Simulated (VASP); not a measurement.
Computed with PBE GGA, VASP's PBE PAW potentials (set 64) (plane waves; VASP).

VASP ran on this input.

### KPOINTS
```
Automatic mesh
0
Gamma
1 1 1
0 0 0
```

INCAR:
```
# general
SYSTEM  = Zn36FO35
PREC    = Normal
ENCUT   = 400
LREAL   = Auto
LASPH   = .TRUE.
ISYM    = 0
NELECT  = 650.0

# electronic loop
EDIFF   = 1E-5
NELM    = 100
NELMIN  = 4
ALGO    = Fast
LMAXMIX = 4

# smearing
ISMEAR  = 0
SIGMA   = 0.05

# functional
GGA     = PE

# ions
IBRION  = 2
NSW     = 60
ISIF    = 2
EDIFFG  = -0.03

# output
LWAVE   = .FALSE.
LCHARG  = .FALSE.
```

### POSCAR
```
Zn36FO35
1
    4.9323206900    -8.5430313936     0.0000000000
    4.9323206900     8.5430313936     0.0000000000
    0.0000000000     0.0000000000    10.5847753959
Zn O F
36 35 1
Direct
  0.2222220000   0.1111110000   0.2500000000
  0.1111110000   0.2222220000   0.0000000000
  0.2222220000   0.1111110000   0.7500000000
  0.1111110000   0.2222220000   0.5000000000
  0.2222220000   0.4444440000   0.2500000000
  0.1111110000   0.5555560000   0.0000000000
  0.2222220000   0.4444440000   0.7500000000
  0.1111110000   0.5555560000   0.5000000000
  0.2222220000   0.7777780000   0.2500000000
  0.1111110000   0.8888890000   0.0000000000
  0.2222220000   0.7777780000   0.7500000000
  0.1111110000   0.8888890000   0.5000000000
  0.5555560000   0.1111110000   0.2500000000
  0.4444440000   0.2222220000   0.0000000000
  0.5555560000   0.1111110000   0.7500000000
  0.4399390000   0.2204020000   0.5044640000
  0.5571130000   0.4459570000   0.2461390000
  0.4444440000   0.5555560000   0.0000000000
  0.5555560000   0.4444440000   0.7500000000
  0.4409530000   0.5487960000   0.4999970000
  0.5555560000   0.7777780000   0.2500000000
  0.4444440000   0.8888890000   0.0000000000
  0.5555560000   0.7777780000   0.7500000000
  0.4444440000   0.8888890000   0.5000000000
  0.8888890000   0.1111110000   0.2500000000
  0.7777780000   0.2222220000   0.0000000000
  0.8888890000   0.1111110000   0.7500000000
  0.7777780000   0.2222220000   0.5000000000
  0.8888890000   0.4444440000   0.2500000000
  0.7777780000   0.5555560000   0.0000000000
  0.8888890000   0.4444440000   0.7500000000
  0.7833130000   0.5577550000   0.5017250000
  0.8888890000   0.7777780000   0.2500000000
  0.7777780000   0.8888890000   0.0000000000
  0.8888890000   0.7777780000   0.7500000000
  0.7777780000   0.8888890000   0.5000000000
  0.2222220000   0.1111110000   0.4410000000
  0.1111110000   0.2222220000   0.1910000000
  0.2222220000   0.1111110000   0.9410000000
  0.1111110000   0.2222220000   0.6910000000
  0.2222220000   0.4444440000   0.4410000000
  0.1111110000   0.5555560000   0.1910000000
  0.2222220000   0.4444440000   0.9410000000
  0.1111110000   0.5555560000   0.6910000000
  0.2222220000   0.7777780000   0.4410000000
  0.1111110000   0.8888890000   0.1910000000
  0.2222220000   0.7777780000   0.9410000000
  0.1111110000   0.8888890000   0.6910000000
  0.5555560000   0.1111110000   0.4410000000
  0.4444440000   0.2222220000   0.1910000000
  0.5555560000   0.1111110000   0.9410000000
  0.4444440000   0.2222220000   0.6910000000
  0.4444440000   0.5555560000   0.1910000000
  0.5555560000   0.4444440000   0.9410000000
  0.4444440000   0.5555560000   0.6910000000
  0.5555560000   0.7777780000   0.4410000000
  0.4444440000   0.8888890000   0.1910000000
  0.5555560000   0.7777780000   0.9410000000
  0.4444440000   0.8888890000   0.6910000000
  0.8888890000   0.1111110000   0.4410000000
  0.7777780000   0.2222220000   0.1910000000
  0.8888890000   0.1111110000   0.9410000000
  0.7777780000   0.2222220000   0.6910000000
  0.8888890000   0.4444440000   0.4410000000
  0.7777780000   0.5555560000   0.1910000000
  0.8888890000   0.4444440000   0.9410000000
  0.7777780000   0.5555560000   0.6910000000
  0.8888890000   0.7777780000   0.4410000000
  0.7777780000   0.8888890000   0.1910000000
  0.8888890000   0.7777780000   0.9410000000
  0.7777780000   0.8888890000   0.6910000000
  0.5579820000   0.4449110000   0.4448910000
```

POTCAR, in this order: Zn O F (PBE.64 set). Program: vasp_gam.

The resulting files:

OUTCAR:
```
 ion  position               nearest neighbor table
   1  0.222  0.111  0.250-  50 2.00  46 2.00  38 2.00  37 2.02
   2  0.111  0.222  0.000-  43 2.00  62 2.00  39 2.00  38 2.02
   3  0.222  0.111  0.750-  52 2.00  48 2.00  40 2.00  39 2.02
   4  0.111  0.222  0.500-  41 2.00  60 2.00  37 2.00  40 2.02
   5  0.222  0.444  0.250-  38 2.00  53 2.00  42 2.00  41 2.02
   6  0.111  0.556  0.000-  47 2.00  66 2.00  43 2.00  42 2.02
   7  0.222  0.444  0.750-  40 2.00  55 2.00  44 2.00  43 2.02
   8  0.111  0.556  0.500-  45 2.00  64 2.00  41 2.00  44 2.02
   9  0.222  0.778  0.250-  42 2.00  57 2.00  46 2.00  45 2.02
  10  0.111  0.889  0.000-  39 2.00  70 2.00  47 2.00  46 2.02
  11  0.222  0.778  0.750-  44 2.00  59 2.00  48 2.00  47 2.02
  12  0.111  0.889  0.500-  37 2.00  68 2.00  45 2.00  48 2.02
  13  0.556  0.111  0.250-  61 2.00  57 2.00  50 2.00  49 2.02
  14  0.444  0.222  0.000-  39 2.00  54 2.00  51 2.00  50 2.02
  15  0.556  0.111  0.750-  63 2.00  59 2.00  52 2.00  51 2.02
  16  0.440  0.220  0.504-  52 1.97  37 1.98  72 2.02  49 2.04
  17  0.557  0.446  0.246-  65 1.97  53 1.99  50 2.00  72 2.10
  18  0.444  0.556  0.000-  43 2.00  58 2.00  54 2.00  53 2.02
  19  0.556  0.444  0.750-  52 2.00  67 2.00  55 2.00  54 2.02
  20  0.441  0.549  0.500-  41 1.97  72 1.98  55 2.02  56 2.05
  21  0.556  0.778  0.250-  69 2.00  53 2.00  57 2.00  56 2.02
  22  0.444  0.889  0.000-  47 2.00  51 2.00  58 2.00  57 2.02
  23  0.556  0.778  0.750-  71 2.00  55 2.00  59 2.00  58 2.02
  24  0.444  0.889  0.500-  45 2.00  49 2.00  56 2.00  59 2.02
  25  0.889  0.111  0.250-  38 2.00  69 2.00  61 2.00  60 2.02
  26  0.778  0.222  0.000-  51 2.00  66 2.00  62 2.00  61 2.02
  27  0.889  0.111  0.750-  40 2.00  71 2.00  63 2.00  62 2.02
  28  0.778  0.222  0.500-  49 2.00  64 2.00  60 2.00  63 2.02
  29  0.889  0.444  0.250-  61 2.00  42 2.00  65 2.00  64 2.02
  30  0.778  0.556  0.000-  70 2.00  54 2.00  66 2.00  65 2.02
  31  0.889  0.444  0.750-  63 2.00  44 2.00  67 2.00  66 2.02
  32  0.783  0.558  0.502-  64 1.98  68 1.99  67 2.00  72 2.02
  33  0.889  0.778  0.250-  65 2.00  46 2.00  69 2.00  68 2.02
  34  0.778  0.889  0.000-  58 2.00  62 2.00  70 2.00  69 2.02
  35  0.889  0.778  0.750-  67 2.00  48 2.00  71 2.00  70 2.02
  36  0.778  0.889  0.500-  56 2.00  60 2.00  68 2.00  71 2.02
  37  0.222  0.111  0.441-  16 1.98  12 2.00   4 2.00   1 2.02
  38  0.111  0.222  0.191-   5 2.00  25 2.00   1 2.00   2 2.02
  39  0.222  0.111  0.941-  14 2.00  10 2.00   2 2.00   3 2.02
  40  0.111  0.222  0.691-   7 2.00  27 2.00   3 2.00   4 2.02
  41  0.222  0.444  0.441-  20 1.97   4 2.00   8 2.00   5 2.02
  42  0.111  0.556  0.191-   9 2.00  29 2.00   5 2.00   6 2.02
  43  0.222  0.444  0.941-   2 2.00  18 2.00   6 2.00   7 2.02
  44  0.111  0.556  0.691-  11 2.00  31 2.00   7 2.00   8 2.02
  45  0.222  0.778  0.441-   8 2.00  24 2.00  12 2.00   9 2.02
  46  0.111  0.889  0.191-   1 2.00  33 2.00   9 2.00  10 2.02
  47  0.222  0.778  0.941-   6 2.00  22 2.00  10 2.00  11 2.02
  48  0.111  0.889  0.691-   3 2.00  35 2.00  11 2.00  12 2.02
  49  0.556  0.111  0.441-  28 2.00  24 2.00  13 2.02  16 2.04
  50  0.444  0.222  0.191-  17 2.00   1 2.00  13 2.00  14 2.02
  51  0.556  0.111  0.941-  26 2.00  22 2.00  14 2.00  15 2.02
  52  0.444  0.222  0.691-  16 1.97   3 2.00  19 2.00  15 2.00
  53  0.444  0.556  0.191-  17 1.99   5 2.00  21 2.00  18 2.02
  54  0.556  0.444  0.941-  14 2.00  30 2.00  18 2.00  19 2.02
  55  0.444  0.556  0.691-   7 2.00  23 2.00  19 2.00  20 2.02
  56  0.556  0.778  0.441-  36 2.00  24 2.00  21 2.02  20 2.05
  57  0.444  0.889  0.191-   9 2.00  13 2.00  21 2.00  22 2.02
  58  0.556  0.778  0.941-  34 2.00  18 2.00  22 2.00  23 2.02
  59  0.444  0.889  0.691-  11 2.00  15 2.00  23 2.00  24 2.02
  60  0.889  0.111  0.441-   4 2.00  36 2.00  28 2.00  25 2.02
  61  0.778  0.222  0.191-  13 2.00  29 2.00  25 2.00  26 2.02
  62  0.889  0.111  0.941-   2 2.00  34 2.00  26 2.00  27 2.02
  63  0.778  0.222  0.691-  15 2.00  31 2.00  27 2.00  28 2.02
  64  0.889  0.444  0.441-  32 1.98  28 2.00   8 2.00  29 2.02
  65  0.778  0.556  0.191-  17 1.97  33 2.00  29 2.00  30 2.02
  66  0.889  0.444  0.941-  26 2.00   6 2.00  30 2.00  31 2.02
  67  0.778  0.556  0.691-  35 2.00  19 2.00  31 2.00  32 2.00
  68  0.889  0.778  0.441-  32 1.99  12 2.00  36 2.00  33 2.02
  69  0.778  0.889  0.191-  21 2.00  25 2.00  33 2.00  34 2.02
  70  0.889  0.778  0.941-  30 2.00  10 2.00  34 2.00  35 2.02
  71  0.778  0.889  0.691-  23 2.00  27 2.00  35 2.00  36 2.02
  72  0.558  0.445  0.445-  20 1.98  32 2.02  16 2.02  17 2.10
 Subroutine IBZKPT returns following result:
 Found      1 irreducible k-points:
...
```

### OSZICAR
```
...
RMM:   8    -0.315784350076E+03    0.49372E+00   -0.48638E+00   780   0.427E+00    0.116E+01
RMM:   9    -0.315769608093E+03    0.14742E-01   -0.18100E+00   780   0.338E+00    0.150E+00
RMM:  10    -0.315750251030E+03    0.19357E-01   -0.62880E-01   797   0.104E+00    0.696E-01
RMM:  11    -0.315759197149E+03   -0.89461E-02   -0.11102E-01   797   0.571E-01    0.294E-01
RMM:  12    -0.315765344829E+03   -0.61477E-02   -0.23265E-02   812   0.240E-01    0.323E-01
RMM:  13    -0.315763897826E+03    0.14470E-02   -0.10517E-02   786   0.137E-01    0.547E-02
RMM:  14    -0.315764127210E+03   -0.22938E-03   -0.28295E-03   813   0.692E-02    0.405E-02
RMM:  15    -0.315764170309E+03   -0.43099E-04   -0.65323E-04   743   0.311E-02    0.352E-02
RMM:  16    -0.315764177969E+03   -0.76601E-05   -0.17302E-04   713   0.213E-02    0.171E-02
RMM:  17    -0.315764171657E+03    0.63115E-05   -0.33985E-05   550   0.108E-02
   1 F= -.31576417E+03 E0= -.31576417E+03  d E =-.315764E+03
       N       E                     dE             d eps       ncg     rms          rms(c)
DAV:   1    -0.316085778984E+03   -0.32160E+00   -0.21997E+02   880   0.257E+01    0.225E+00
RMM:   2    -0.316298173161E+03   -0.21239E+00   -0.26631E+00   785   0.360E+00    0.220E+00
RMM:   3    -0.316303443173E+03   -0.52700E-02   -0.30936E-01   790   0.126E+00    0.119E+00
RMM:   4    -0.316297096838E+03    0.63463E-02   -0.48803E-02   807   0.505E-01    0.834E-01
RMM:   5    -0.316294338931E+03    0.27579E-02   -0.17420E-02   782   0.277E-01    0.189E-01
RMM:   6    -0.316294424693E+03   -0.85761E-04   -0.32740E-03   788   0.980E-02    0.131E-01
RMM:   7    -0.316294375411E+03    0.49282E-04   -0.67903E-04   794   0.518E-02    0.533E-02
RMM:   8    -0.316294378359E+03   -0.29479E-05   -0.22190E-04   766   0.231E-02    0.235E-02
RMM:   9    -0.316294381524E+03   -0.31658E-05   -0.38486E-05   535   0.105E-02
   2 F= -.31629438E+03 E0= -.31629438E+03  d E =-.530210E+00
       N       E                     dE             d eps       ncg     rms          rms(c)
DAV:   1    -0.316309386512E+03   -0.15008E-01   -0.31686E+01   856   0.966E+00    0.871E-01
RMM:   2    -0.316338227302E+03   -0.28841E-01   -0.37450E-01   785   0.130E+00    0.863E-01
RMM:   3    -0.316338726784E+03   -0.49948E-03   -0.40247E-02   791   0.440E-01    0.478E-01
RMM:   4    -0.316337551177E+03    0.11756E-02   -0.65417E-03   806   0.186E-01    0.344E-01
RMM:   5    -0.316337080157E+03    0.47102E-03   -0.25859E-03   781   0.103E-01    0.809E-02
RMM:   6    -0.316337096970E+03   -0.16813E-04   -0.48497E-04   765   0.375E-02    0.577E-02
RMM:   7    -0.316337086234E+03    0.10736E-04   -0.12091E-04   692   0.244E-02    0.168E-02
RMM:   8    -0.316337089776E+03   -0.35421E-05   -0.36271E-05   536   0.842E-03
   3 F= -.31633709E+03 E0= -.31633709E+03  d E =-.572918E+00
       N       E                     dE             d eps       ncg     rms          rms(c)
DAV:   1    -0.316341906825E+03   -0.48206E-02   -0.32070E+01   780   0.105E+01    0.111E+00
RMM:   2    -0.316407289179E+03   -0.65382E-01   -0.72982E-01   785   0.173E+00    0.726E-01
RMM:   3    -0.316411011471E+03   -0.37223E-02   -0.88217E-02   787   0.636E-01    0.390E-01
RMM:   4    -0.316410569535E+03    0.44194E-03   -0.11120E-02   800   0.251E-01    0.227E-01
RMM:   5    -0.316410193743E+03    0.37579E-03   -0.25875E-03   781   0.125E-01    0.114E-01
RMM:   6    -0.316410241480E+03   -0.47737E-04   -0.85066E-04   781   0.509E-02    0.443E-02
RMM:   7    -0.316410216899E+03    0.24581E-04   -0.11889E-04   696   0.225E-02    0.258E-02
RMM:   8    -0.316410223894E+03   -0.69952E-05   -0.55858E-05   610   0.122E-02
   4 F= -.31641022E+03 E0= -.31641022E+03  d E =-.731341E-01
       N       E                     dE             d eps       ncg     rms          rms(c)
DAV:   1    -0.316397527765E+03    0.12689E-01   -0.12282E+01   840   0.642E+00    0.673E-01
RMM:   2    -0.316422325630E+03   -0.24798E-01   -0.27624E-01   787   0.106E+00    0.447E-01
RMM:   3    -0.316423720894E+03   -0.13953E-02   -0.33314E-02   791   0.387E-01    0.238E-01
RMM:   4    -0.316423548175E+03    0.17272E-03   -0.40534E-03   795   0.150E-01    0.141E-01
RMM:   5    -0.316423408334E+03    0.13984E-03   -0.97653E-04   777   0.764E-02    0.704E-02
RMM:   6    -0.316423428694E+03   -0.20359E-04   -0.31836E-04   759   0.314E-02    0.283E-02
RMM:   7    -0.316423419570E+03    0.91240E-05   -0.48252E-05   591   0.140E-02
   5 F= -.31642342E+03 E0= -.31642342E+03  d E =-.863298E-01
       N       E                     dE             d eps       ncg     rms          rms(c)
DAV:   1    -0.316425945819E+03   -0.25171E-02   -0.74190E+00   824   0.501E+00    0.413E-01
RMM:   2    -0.316435741731E+03   -0.97959E-02   -0.11041E-01   791   0.683E-01    0.276E-01
RMM:   3    -0.316436160262E+03   -0.41853E-03   -0.13052E-02   803   0.247E-01    0.154E-01
RMM:   4    -0.316436034501E+03    0.12576E-03   -0.16177E-03   786   0.975E-02    0.960E-02
RMM:   5    -0.316435952863E+03    0.81638E-04   -0.44829E-04   777   0.488E-02    0.326E-02
RMM:   6    -0.316435958856E+03   -0.59929E-05   -0.13161E-04   723   0.207E-02    0.171E-02
RMM:   7    -0.316435956848E+03    0.20084E-05   -0.27082E-05   509   0.105E-02
   6 F= -.31643596E+03 E0= -.31643596E+03  d E =-.125373E-01
       N       E                     dE             d eps       ncg     rms          rms(c)
DAV:   1    -0.316435570382E+03    0.38847E-03   -0.11939E+00   856   0.201E+00    0.164E-01
RMM:   2    -0.316437170492E+03   -0.16001E-02   -0.17987E-02   789   0.274E-01    0.110E-01
RMM:   3    -0.316437236593E+03   -0.66101E-04   -0.21004E-03   794   0.985E-02    0.620E-02
RMM:   4    -0.316437215463E+03    0.21130E-04   -0.26667E-04   767   0.393E-02    0.388E-02
RMM:   5    -0.316437202595E+03    0.12868E-04   -0.75469E-05   690   0.201E-02    0.136E-02
RMM:   6    -0.316437203838E+03   -0.12429E-05   -0.22398E-05   502   0.850E-03
   7 F= -.31643720E+03 E0= -.31643720E+03  d E =-.137843E-01
       N       E                     dE             d eps       ncg     rms          rms(c)
DAV:   1    -0.316436229674E+03    0.97292E-03   -0.20676E+00   824   0.273E+00    0.239E-01
RMM:   2    -0.316440004534E+03   -0.37749E-02   -0.41875E-02   787   0.413E-01    0.163E-01
RMM:   3    -0.316440156254E+03   -0.15172E-03   -0.50369E-03   794   0.153E-01    0.856E-02
RMM:   4    -0.316440117754E+03    0.38500E-04   -0.54952E-04   783   0.562E-02    0.598E-02
RMM:   5    -0.316440088283E+03    0.29471E-04   -0.15590E-04   749   0.284E-02    0.227E-02
RMM:   6    -0.316440090861E+03   -0.25782E-05   -0.51099E-05   618   0.128E-02
   8 F= -.31644009E+03 E0= -.31644009E+03  d E =-.288702E-02
       N       E                     dE             d eps       ncg     rms          rms(c)
DAV:   1    -0.316439536319E+03    0.55196E-03   -0.36607E-01   856   0.115E+00    0.103E-01
RMM:   2    -0.316440229128E+03   -0.69281E-03   -0.76737E-03   786   0.177E-01    0.704E-02
RMM:   3    -0.316440255030E+03   -0.25903E-04   -0.90909E-04   794   0.656E-02    0.376E-02
RMM:   4    -0.316440248009E+03    0.70216E-05   -0.10364E-04   726   0.246E-02    0.256E-02
RMM:   5    -0.316440242984E+03    0.50244E-05   -0.29675E-05   529   0.126E-02
   9 F= -.31644024E+03 E0= -.31644024E+03  d E =-.303915E-02
       N       E                     dE             d eps       ncg     rms          rms(c)
DAV:   1    -0.316439210574E+03    0.10374E-02   -0.87287E-01   816   0.179E+00    0.155E-01
RMM:   2    -0.316441142434E+03   -0.19319E-02   -0.20411E-02   788   0.278E-01    0.101E-01
RMM:   3    -0.316441210167E+03   -0.67733E-04   -0.22359E-03   793   0.103E-01    0.528E-02
RMM:   4    -0.316441202363E+03    0.78037E-05   -0.23641E-04   775   0.365E-02    0.384E-02
RMM:   5    -0.316441193171E+03    0.91926E-05   -0.57903E-05   676   0.180E-02
  10 F= -.31644119E+03 E0= -.31644119E+03  d E =-.950186E-03
```

OUTCAR:
```
------------------------ aborting loop because EDIFF is reached ----------------------------------------
  FORCE on cell =-STRESS in cart. coord.  units (eV):
  Direction    XX          YY          ZZ          XY          YZ          ZX
  --------------------------------------------------------------------------------------
  Total       -6.0542643     -5.6048204     -8.2613200     -0.0122559     -0.0085686      0.0037103
  in kB      -10.8741922    -10.0669366    -14.8383318     -0.0220130     -0.0153902      0.0066642
  external PRESSURE =     -11.9264869 kB  Pullay stress =       0.0000000 kB
  volume of cell :      892.02
      direct lattice vectors                 reciprocal lattice vectors
     4.932320690 -8.543031394  0.000000000     0.101372160 -0.058527234  0.000000000
     4.932320690  8.543031394  0.000000000     0.101372160  0.058527234  0.000000000
     0.000000000  0.000000000 10.584775396     0.000000000  0.000000000  0.094475316
  FREE ENERGIE OF THE ION-ELECTRON SYSTEM (eV)
  ---------------------------------------------------
  free  energy   TOTEN  =      -316.4411931708 eV

  energy  without entropy=     -316.4411931708  energy(sigma->0) =     -316.44119317

 reached required accuracy - stopping structural energy minimisation
```
(Selected blocks of OUTCAR.)

**CONTCAR**
```
Zn36FO35
   1.00000000000000
     4.9323206900000001   -8.5430313935999997    0.0000000000000000
     4.9323206900000001    8.5430313935999997    0.0000000000000000
     0.0000000000000000    0.0000000000000000   10.5847753958999995
  Zn              O               F
    36    35     1
Direct
     0.2207581067337267    0.1105565105078088    0.2494189774532359
     0.1105504160235249    0.2219577628820259    0.0007413253977300
     0.2204603049171067    0.1103708294102089    0.7524261525686923
     0.1088669865368589    0.2209527719421698    0.5018484890383197
     0.2205589470918329    0.4434706466931188    0.2492197928987299
     0.1113849813381288    0.5560434909621064    0.0008093296987871
     0.2206963709080844    0.4435111575328062    0.7522044813817192
     0.1115507667666000    0.5555485077092885    0.5008063478803046
     0.2222993974904285    0.7778288941438845    0.2506080189339248
     0.1113481251199150    0.8886353886224574    0.0009135064572663
     0.2222681152561923    0.7778124640959936    0.7509787395549417
     0.1113054743144624    0.8890139828692184    0.5007944769722235
     0.5563556397187195    0.1104294279844533    0.2496625083226795
     0.4435208678085590    0.2202635625938814    0.9998050013361219
     0.5564758269731798    0.1103370157417631    0.7523067692307656
     0.4330383157937481    0.1996965767967246    0.5073013507405398
     0.5559287623235432    0.4445830900905178    0.2315825771003730
     0.4434961337157109    0.5566368014370087    0.9999078725982905
     0.5558178236266604    0.4446216069106420    0.7528773547176244
     0.4333727530070277    0.5656024334301083    0.5064751624636833
     0.5563704887457301    0.7793385671998325    0.2495289592336312
     0.4440723342926974    0.8886542749114765    0.0010039598819400
     0.5562964691868236    0.7790787386244177    0.7519988670843837
     0.4444044831279604    0.8885063454056357    0.5008290517759806
     0.8887607627586568    0.1110149802050762    0.2503716336829004
     0.7779908100343198    0.2219214779483437    0.0008885115256670
     0.8888363229407773    0.1110800435728616    0.7511958784901546
     0.7782896565557880    0.2213018452040930    0.5018633131713434
     0.8897255561509392    0.4435616275402306    0.2493755913210461
     0.7798810787380054    0.5566060412627175    0.9997195990011072
     0.8896696945292347    0.4434391362959543    0.7522765978446361
     0.8010258687720671    0.5670141182559455    0.5070463250521231
     0.8897284379801708    0.7795050188816188    0.2493813584021873
     0.7779083933568068    0.8893314507907834    0.0008033678478197
     0.8896255926928720    0.7794892012871513    0.7522542271758841
     0.7782031166660445    0.8900395717079900    0.5018617595825409
     0.2215185162949783    0.1117950999078972    0.4392003015234746
     0.1107378165462128    0.2220029558139931    0.1900902694057636
     0.2219491232222980    0.1109547389015777    0.9408596227092890
     0.1111723265417223    0.2222548916627046    0.6903893167892569
     0.2213833065486547    0.4426408417581504    0.4389928687053346
     0.1114165988982253    0.5560340799346958    0.1902187765029190
     0.2220344886542277    0.4443429505386739    0.9406901180421710
     0.1111483740726985    0.5554744978928630    0.6896364401123378
     0.2222446968742359    0.7776977022697756    0.4402756310081610
     0.1114367878840295    0.8888167631219338    0.1903166580828280
     0.2223084833540804    0.7778221677284699    0.9399902759213298
     0.1111029132764232    0.8889949029654965    0.6896429598929341
     0.5565080497198019    0.1114266170556787    0.4394400089902687
     0.4440561621545195    0.2213626204363808    0.1914035672917446
     0.5556710936042335    0.1108946886244950    0.9407587344667385
     0.4446390083812304    0.2227066982740558    0.6913527749265992
     0.4440556006025948    0.5560013189890450    0.1914997071308749
     0.5556351348572633    0.4445219268542892    0.9425085013471055
     0.4446640826003992    0.5550864066938515    0.6906975372272055
     0.5564987210067038    0.7777611075855557    0.4392829386793871
     0.4441656007604139    0.8887901713154367    0.1903813589324324
     0.5556196391072744    0.7779860702929924    0.9405270149358794
     0.4445677276413109    0.8889172886701133    0.6896354805322892
     0.8883194733095470    0.1106785087451619    0.4396248220728526
     0.7777416095126614    0.2220558603844751    0.1902332663044634
     0.8888268810098845    0.1110574463495599    0.9401156844145585
     0.7776173602756172    0.2222640166255350    0.6904051773275172
     0.8886940359305905    0.4430573530985904    0.4391589494644975
     0.7790156851424653    0.5561994379903846    0.1913361785755081
     0.8890660310473564    0.4442428674500661    0.9407336671670067
     0.7775351335945085    0.5554055741393431    0.6910474925500725
     0.8885395759255145    0.7786136796577492    0.4391524175674577
     0.7777485295861215    0.8890141938663909    0.1901303506221582
     0.8890622123845092    0.7781209776868788    0.9407125043616801
     0.7775930122025275    0.8886607681222157    0.6903830107163857
     0.5563850254822690    0.4441864471452079    0.4403043798803030
```

At this cut-off the stress carries a Pulay error, which pulls relaxed volumes low. The cell is charged, with a uniform compensating background. The supercell is sampled at Γ alone, which is coarse: total energies, pressure and levels can be off, energies of defects by several tenths of an eV.

The cell is a supercell with a defect, built from ZnO (wurtzite): F_O, charge -1. The run is not spin-polarised, so no state with unpaired spins was tried.
